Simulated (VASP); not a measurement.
Here is the system, in a cell that is already compressed (its pressure is about 4.8 GPa at the level below):

```
CELL_PARAMETERS angstrom
      0.00000     1.87990     1.87990
      1.87990     0.00000     1.87990
      1.87990     1.87990     0.00000
ATOMIC_POSITIONS crystal
  Rh 0.00000 0.00000 0.00000
```

These are PBEsol GGA, VASP's PBE PAW potentials (set 64) (plane waves; VASP 6.6.1) values and carry that method's errors. Run with 500 eV cut-off, 17×17×17 Γ-centred mesh, first-order Methfessel-Paxton smearing of 0.10 eV, potentials Rh_pv.

Q: The ions, cell shape and volume at an external pressure of 10.0 GPa are relaxed. Predict the relaxed structure.

A: 
```
CELL_PARAMETERS angstrom
      0.00000     1.87031     1.87031
      1.87031     0.00000     1.87031
      1.87031     1.87031     0.00000
ATOMIC_POSITIONS crystal
  Rh 0.00000 0.00000 0.00000
```
Space group Fm-3m (225), at a tolerance of 0.03 Å.

Q: How do energy and volume change from the first to the last step?

A: The energy (σ→0) changes by +9.3 meV/atom and the volume by -1.5 %, in 3 ionic steps.

The compound is Rh in the fcc structure. This run relaxes it under an external pressure of 10 GPa. Symmetry was kept, so distortions that lower it aren't found.
